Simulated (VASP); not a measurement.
Output of a VASP run:

File OSZICAR:
```
       N       E                     dE             d eps       ncg     rms          rms(c)
DAV:   1    -0.139785417344E+02   -0.13979E+02   -0.34688E-01  3361   0.712E+00    0.505E-01
DAV:   2    -0.139831425690E+02   -0.46008E-02   -0.18613E-02  3310   0.120E+00    0.236E-01
DAV:   3    -0.139830042566E+02    0.13831E-03   -0.75985E-04  3346   0.275E-01    0.130E-01
DAV:   4    -0.139828719125E+02    0.13234E-03   -0.11533E-04  3151   0.111E-01    0.710E-02
DAV:   5    -0.139828218294E+02    0.50083E-04   -0.18960E-05  3123   0.459E-02    0.412E-02
DAV:   6    -0.139828011741E+02    0.20655E-04   -0.81060E-06  3141   0.276E-02    0.241E-02
DAV:   7    -0.139827950866E+02    0.60875E-05   -0.25672E-06  3374   0.155E-02    0.142E-02
DAV:   8    -0.139827927057E+02    0.23808E-05   -0.91992E-07  3160   0.981E-03    0.841E-03
DAV:   9    -0.139827920167E+02    0.68905E-06   -0.30148E-07  2306   0.587E-03
   1 F= -.13982792E+02 E0= -.13982792E+02  d E =-.448333E-13  mag=     2.0000
       N       E                     dE             ncg
```

### OUTCAR
```
------------------------ aborting loop because EDIFF is reached ----------------------------------------
  FORCE on cell =-STRESS in cart. coord.  units (eV):
  Direction    XX          YY          ZZ          XY          YZ          ZX
  --------------------------------------------------------------------------------------
  Total       -0.3413182      0.0091133     -1.9719157      0.0000000      0.0000000      0.8238449
  in kB      -13.4743539      0.3597687    -77.8460902      0.0000000      0.0000000     32.5232496
  external PRESSURE =     -30.3202251 kB  Pullay stress =       0.0000000 kB
  volume of cell :       40.58
      direct lattice vectors                 reciprocal lattice vectors
     3.036846255 -1.776188188  0.015808393     0.164068122 -0.281501703  0.110722099
     3.036846255  1.776188188  0.015808393     0.164068122  0.281501703  0.110722099
    -2.529923922  0.000000000  3.748843917    -0.001383708  0.000000000  0.265815101
 POSITION                                       TOTAL-FORCE (eV/Angst)
 -----------------------------------------------------------------------------------
     -0.23749      0.00000      0.56893         0.717937      0.000000     -1.731345
      3.78126      0.00000      3.21153        -0.717937      0.000000      1.731345
 -----------------------------------------------------------------------------------
    total drift:                               -0.000000     -0.000000      0.000000
  FREE ENERGIE OF THE ION-ELECTRON SYSTEM (eV)
  ---------------------------------------------------
  free  energy   TOTEN  =       -13.9827920167 eV

  energy  without entropy=      -13.9827920167  energy(sigma->0) =      -13.98279202

  exchange ACFDT corr.  =         0.00000000  see jH, gK, PRB 81, 115126

 total charge

# of ion       s       p       d       tot
------------------------------------------
    1        1.619   3.286   0.000   4.905
    2        1.619   3.286   0.000   4.905
--------------------------------------------------
tot          3.238   6.572   0.000   9.810

 magnetization (x)

# of ion       s       p       d       tot
------------------------------------------
    1        0.015   0.821   0.000   0.836
    2        0.015   0.821   0.000   0.836
--------------------------------------------------
tot          0.029   1.642   0.000   1.671
```
(Selected blocks of OUTCAR.)

File POSCAR:
```
O
1
    3.0368462553    -1.7761881877     0.0158083927
    3.0368462553     1.7761881877     0.0158083927
   -2.5299239223     0.0000000000     3.7488439175
O
2
Direct
  0.0240288157   0.0240288157   0.1515584727
  0.9759711843   0.9759711843   0.8484415273
```

Q: Reconstruct the remaining input files.

A: This is not unique; one that fits is the input of the run itself, HSE06 screened hybrid, plane waves, VASP's PBE PAW potentials (set 64).

File KPOINTS_OPT:
```
k-points along high-symmetry lines
7
Line-mode
Reciprocal
  0.000000   0.000000   0.000000 ! GAMMA
 -0.371607   0.371607   0.000000 ! C

 -0.628393  -0.371607   0.000000 ! C_2
 -0.500000  -0.500000   0.000000 ! Y_2

 -0.500000  -0.500000   0.000000 ! Y_2
  0.000000   0.000000   0.000000 ! GAMMA

  0.000000   0.000000   0.000000 ! GAMMA
 -0.500000  -0.500000   0.500000 ! M_2

 -0.500000  -0.500000   0.500000 ! M_2
 -0.715633  -0.284367   0.500000 ! D

 -0.284367   0.284367   0.500000 ! D_2
  0.000000   0.000000   0.500000 ! A

  0.000000   0.000000   0.500000 ! A
  0.000000   0.000000   0.000000 ! GAMMA

 -0.500000   0.000000   0.500000 ! L_2
  0.000000   0.000000   0.000000 ! GAMMA

  0.000000   0.000000   0.000000 ! GAMMA
 -0.500000   0.000000   0.000000 ! V_2
```

File KPOINTS:
```
Automatic mesh
0
Gamma
6 6 6
0 0 0
```

INCAR:
```
! general
SYSTEM  =O
PREC    =Accurate
ENCUT   =500
LREAL   =.FALSE.
LASPH   =.TRUE.
ISYM    =3

! electronic loop
EDIFF   =1E-6
NELM    =60
ALGO    =Normal

! smearing
ISMEAR  =0
SIGMA   =0.05

! functional
GGA     =PE
LHFCALC =.TRUE.
AEXX    =0.25
HFSCREEN=0.2
PRECFOCK=Fast

! spin
ISPIN   =2

! ions
ISIF    =2

! output
LWAVE   =.FALSE.
LCHARG  =.FALSE.
LORBIT  =10
```

POTCAR, in this order: O (PBE.64 set). Program: vasp_std. Read from the step before: WAVECAR. The INCAR's line for the spin-polarised start is left out here.

The run has a spin-polarised start. Other spin orders were not tried in this run.

The structure comes from a computed database's O entry (C2/m); how it stands against other phases isn't given here. It was relaxed first, which changed the volume by +17 %. The cell's shape comes from a PBE relaxation.
